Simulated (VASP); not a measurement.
# CaPb (Fm-3m) in VASP: further runs, part 2 of 2

VASP 6.6.1. Earlier steps stand in the parts before.

### Step 4. Single point, r2SCAN

This run uses another cell than the first one, of 27.77 Å³/atom.

The input, POSCAR:

```
CaPb
1.0
    0.0000000000      3.0282381083      3.0282381083
    3.0282381083      0.0000000000      3.0282381083
    3.0282381083      3.0282381083      0.0000000000
Ca Pb
1 1
Direct
    0.0000000000      0.0000000000      0.0000000000
    0.5000000000      0.5000000000      0.5000000000
```

The input, INCAR.step1:

```
PREC     = Accurate       # precision mode
ENCUT    = 550            # plane-wave cutoff, eV
ISMEAR   = -1             # smearing method
SIGMA    = 0.1            # smearing width, eV
LREAL    = F              # projectors in reciprocal space
LASPH    = T              # aspherical terms in the spheres
NELM     = 120            # most SCF steps
NBANDS   = 19             # bands
GGA      = PE             # functional
ALGO     = Normal         # electronic algorithm
EDIFF    = 1E-5           # SCF threshold, eV
LWAVE    = T              # write WAVECAR
LCHARG   = F              # write CHGCAR
GGA_COMPAT= F
```

The input, INCAR.step2:

```
PREC     = Accurate       # precision mode
ENCUT    = 550            # plane-wave cutoff, eV
EDIFF    = 1E-6           # SCF threshold, eV
ISMEAR   = -1             # smearing method
SIGMA    = 0.1            # smearing width, eV
LREAL    = F              # projectors in reciprocal space
LASPH    = T              # aspherical terms in the spheres
NELM     = 120            # most SCF steps
ALGO     = Normal         # electronic algorithm
ISIF     = 2              # what is computed and relaxed
LWAVE    = F              # write WAVECAR
LCHARG   = F              # write CHGCAR
METAGGA  = R2SCAN         # meta-GGA
LMIXTAU  = T            
NBANDS   = 19             # bands
ISTART   = 1            
GGA_COMPAT= F
```

The input, KPOINTS:

```
regular mesh
0
Gamma
  6 6 6
```

On the command line:

```console
$ cat potpaw_PBE.64/Ca_sv/POTCAR potpaw_PBE.64/Pb_d/POTCAR > POTCAR
$ cp INCAR.step1 INCAR
$ mpirun -np 1 vasp_std > vasp.out
$ cp INCAR.step2 INCAR
$ mpirun -np 1 vasp_std > vasp.out
```

Run time: 36 s. Hardware: 1 thread of Intel Xeon 6975P-C (Granite Rapids), shared host; peak memory 0.22 GiB.

It converged, with:

| Item | Value |
| --- | --- |
| Free energy | -63.4610 eV |
| Pressure | 10.2 GPa |
| Band gap on the k mesh | zero (bands 12 and 13 overlap by 3.42 eV) |

Levels at points of the mesh, in eV from the Fermi level:
| k point | band 7 | band 8 | band 9 | band 10 | band 11 | band 12 | band 13 | band 14 | band 15 | band 16 |
| --- | --- | --- | --- | --- | --- | --- | --- | --- | --- | --- |
| (0.00, 0.00, 0.00) | -17.25 | -17.25 | -17.25 | -10.26 | 2.83 | 2.83 | 2.83 | 3.06 | 3.06 | 3.06 |
| (0.50, 0.00, 0.00) | -17.23 | -17.21 | -17.21 | -8.58 | -3.54 | -0.06 | -0.06 | 4.58 | 4.58 | 4.74 |
| (0.50, 0.50, 0.00) | -17.28 | -17.18 | -17.18 | -8.64 | -2.56 | 0.45 | 0.45 | 1.25 | 4.67 | 5.05 |

Caveat: the cell stands under pressure; the PAW data sets were made with another functional, which shifts forces and pressure a little; spin-orbit coupling is left out, which moves the levels of the heavy elements.

### Step 5. Single point, r2SCAN

This run uses another cell than the first one, of 34.60 Å³/atom.

The input, POSCAR:

```
CaPb
1.0
    0.0000000000      3.2585456178      3.2585456178
    3.2585456178      0.0000000000      3.2585456178
    3.2585456178      3.2585456178      0.0000000000
Ca Pb
1 1
Direct
    0.0000000000      0.0000000000      0.0000000000
    0.5000000000      0.5000000000      0.5000000000
```

The input, INCAR.step1:

```
ALGO = Normal
EDIFF = 1E-5
ENCUT = 550
GGA = PE
GGA_COMPAT = F
ISMEAR = -1
LASPH = T
LCHARG = F
LREAL = F
LWAVE = T
NBANDS = 19
NELM = 120
PREC = Accurate
SIGMA = 0.1
```

The input, INCAR.step2:

```
ALGO = Normal
EDIFF = 1E-6
ENCUT = 550
GGA_COMPAT = F
ISIF = 2
ISMEAR = -1
ISTART = 1
LASPH = T
LCHARG = F
LMIXTAU = T
LREAL = F
LWAVE = F
METAGGA = R2SCAN
NBANDS = 19
NELM = 120
PREC = Accurate
SIGMA = 0.1
```

The input, KPOINTS:

```
k-points
0
Gamma
  6 6 6
```

On the command line:

```console
$ cat potpaw_PBE.64/Ca_sv/POTCAR potpaw_PBE.64/Pb_d/POTCAR > POTCAR
$ cp INCAR.step1 INCAR
$ mpirun -np 1 vasp_std > vasp.out
$ cp INCAR.step2 INCAR
$ mpirun -np 1 vasp_std > vasp.out
```

Run time: 42 s. Hardware: 1 thread of Intel Xeon 6975P-C (Granite Rapids), shared host; peak memory 0.22 GiB.

Results (log left out):

```yaml
Free_energy: -63.8295 eV
Pressure: 0.1 GPa
Band_gap_on_the_k_mesh: zero (bands 12 and 13 overlap by 2.70 eV)
```

Levels at points of the mesh, in eV from the Fermi level:
| k point | band 9 | band 10 | band 11 | band 12 | band 13 | band 14 |
| --- | --- | --- | --- | --- | --- | --- |
| (0.00, 0.00, 0.00) | -17.06 | -9.48 | 2.11 | 2.11 | 2.11 | 2.88 |
| (0.50, 0.00, 0.00) | -17.04 | -8.39 | -2.96 | 0.06 | 0.06 | 3.98 |
| (0.50, 0.50, 0.00) | -17.03 | -8.33 | -2.20 | 0.21 | 0.21 | 1.46 |

Caveat: the PAW data sets were made with another functional, which shifts forces and pressure a little; spin-orbit coupling is left out, which moves the levels of the heavy elements.

### Step 6. Relaxation of cell and atoms, r2SCAN

This run uses another cell than the first one, of 29.50 Å³/atom.

The input, POSCAR:

```
CaPb
1.0
    0.0000000000      3.0900000000      3.0900000000
    3.0900000000      0.0000000000      3.0900000000
    3.0900000000      3.0900000000      0.0000000000
Ca Pb
1 1
Direct
    0.0000000000      0.0000000000      0.0000000000
    0.5000000000      0.5000000000      0.5000000000
```

The input, INCAR.step1:

```
SYSTEM = CaPb
  ALGO = Normal
  EDIFF = 1E-5
  EDIFFG = -0.005
  ENCUT = 550
  GGA = PE
  GGA_COMPAT = .FALSE.
  IBRION = 2
  ISIF = 3
  ISMEAR = -1
  LASPH = .TRUE.
  LCHARG = .FALSE.
  LREAL = .FALSE.
  LWAVE = .TRUE.
  NELM = 120
  NELMIN = 4
  NSW = 100
  PREC = Accurate
  SIGMA = 0.1
```

The input, INCAR.step2:

```
SYSTEM = CaPb
  ALGO = Normal
  EDIFF = 1E-7
  EDIFFG = -0.03
  ENCUT = 550
  GGA_COMPAT = .FALSE.
  IBRION = 2
  ISIF = 3
  ISMEAR = -1
  ISTART = 1
  LASPH = .TRUE.
  LCHARG = .FALSE.
  LMIXTAU = .TRUE.
  LREAL = .FALSE.
  LWAVE = .FALSE.
  METAGGA = R2SCAN
  NELM = 120
  NELMIN = 4
  NSW = 80
  PREC = Accurate
  SIGMA = 0.1
```

The input, KPOINTS:

```
k-points
0
G
  6 6 6
  0 0 0
```

Potentials or basis: VASP PAW PBE potentials, release 64 (Ca_sv, Pb_d).

On the command line:

```console
$ cat potpaw_PBE.64/Ca_sv/POTCAR potpaw_PBE.64/Pb_d/POTCAR > POTCAR
$ cp INCAR.step1 INCAR
$ mpirun -np 1 vasp_std > vasp.out
$ cp INCAR.step2 INCAR
$ mpirun -np 1 vasp_std > vasp.out
```

It took 2.4 min on 1 thread of Intel Xeon 6975P-C (Granite Rapids), shared host; peak memory 0.24 GiB.

The run converged. Its results:

| Property | Result |
| --- | --- |
| Free energy | -63.8251 eV |
| Relaxed volume | 34.67 Å³/atom |
| Relaxed cell | a = 4.611 Å, b = 4.611 Å, c = 4.611 Å, α = 60.00°, β = 60.00°, γ = 60.00° |
| Space group after relaxing (to 0.1 Å) | Fm-3m (No. 225) |
| Energy gained by relaxing | 91.7 meV/atom |
| Ionic steps | 3 |
| Pressure after relaxing | 0.0 GPa |
| Band gap on the k mesh | zero (bands 12 and 13 overlap by 2.70 eV) |

Step by step:
```
step  energy change (eV)  largest force (eV/Å)  pressure (GPa)  volume (Å³)
   1              0.0000                0.0000            6.54        59.01
   2             -0.1831                0.0000           -0.21        69.90
   3             -0.1834                0.0000            0.02        69.33
```

Final structure:
```
Ca Pb
1.0
     0.00000    3.26062    3.26062
     3.26062    0.00000    3.26062
     3.26062    3.26062    0.00000
Ca Pb
1 1
Direct
  0.00000 0.00000 0.00000
  0.50000 0.50000 0.50000
```

Levels at points of the mesh, in eV from the Fermi level:
```tsv
k point	band 9	band 10	band 11	band 12	band 13	band 14
(0.00, 0.00, 0.00)	-17.06	-9.48	2.10	2.10	2.10	2.88
(0.50, 0.00, 0.00)	-17.04	-8.39	-2.96	0.06	0.06	3.98
(0.50, 0.50, 0.00)	-17.03	-8.33	-2.20	0.21	0.21	1.46
```

Caveat: the volume moved by over 15 % at a fixed basis, so the end points are rough; the PAW data sets were made with another functional, which shifts forces and pressure a little; spin-orbit coupling is left out, which moves the levels of the heavy elements.

### Step 7. The runs side by side

| task | cell | gap on the mesh (eV) | pressure (GPa) |
| --- | --- | --- | --- |
| single point | a = 3.996 Å, angles 60.0°, 2 atoms | none | 30.5 |
| single point | a = 4.113 Å, angles 60.0°, 2 atoms | none | 20.3 |
| single point | a = 4.283 Å, angles 60.0°, 2 atoms | none | 10.2 |
| single point | a = 4.608 Å, angles 60.0°, 2 atoms | none | 0.1 |
| relaxation of cell and atoms | relaxed from a = 4.370 Å, angles 60.0°, 2 atoms | none | 0.0 |

Alike in all rows: level r2SCAN; potentials or basis VASP PAW PBE potentials, release 64 (Ca_sv, Pb_d); no spin polarisation; k mesh 6 × 6 × 6; cutoff (eV) 550; smearing fermi-dirac 0.1 eV.

Caveats: the PAW data sets were made with another functional, which shifts forces and pressure a little; spin-orbit coupling is left out, which moves the levels of the heavy elements; the cell stands under pressure (at least some runs); the volume moved by over 15 % at a fixed basis, so the end points are rough (at least some runs).

Absolute energies hang on the potentials; compare differences alone.
